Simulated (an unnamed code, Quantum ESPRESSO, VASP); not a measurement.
**Code comparison for LaS (Fm-3m, 2 atoms in the cell)**

Self-consistent single point.

```xyz
2
Lattice="0.0000 2.9416 2.9416 2.9416 0.0000 2.9416 2.9416 2.9416 0.0000" Properties=species:S:1:pos:R:3 pbc="T T T"
La     0.0000     0.0000     0.0000
S      2.9416     2.9416     2.9416
```

Shared settings, as the unnamed code writes them: kpoints.mp_grid.grid = 7 7 7; magnetization.spin_orbit = true; scf.occupations.method = fermi_dirac; scf.occupations.width = 0.0073 Ry. Potentials and cutoffs stand in the table.

| code | model | pressure (GPa) | cutoff |
|---|---|---|---|
| Quantum ESPRESSO | PBEsol, spin-orbit coupling, PseudoDojo fully relativistic norm-conserving (PBESOL) pseudopotentials | -3.19 | 110 Ry |
| unnamed code | PBEsol with spin-orbit coupling, PAW files made with PBE | -3.15 | default |
| VASP | PBEsol, spin-orbit coupling, VASP's PBE PAW potentials (set 64) | -3.47 | 300 eV |

The unnamed code's pressure is given at a fixed set of plane waves, as the other plane-wave codes print theirs; with its correction for the finite basis it is also -3.15 GPa.

VASP's run is marked for a possible Pulay error in its stress at this cutoff; no cutoff test was made.

The starting cell comes from a database of computed structures (which also holds hypothetical and non-ambient phases and stackings), without a prior relaxation at this level.

Left out of this page: Elk, FLEUR and SIESTA (not drawn, or without a comparable value).

Keys are those of the unnamed code.
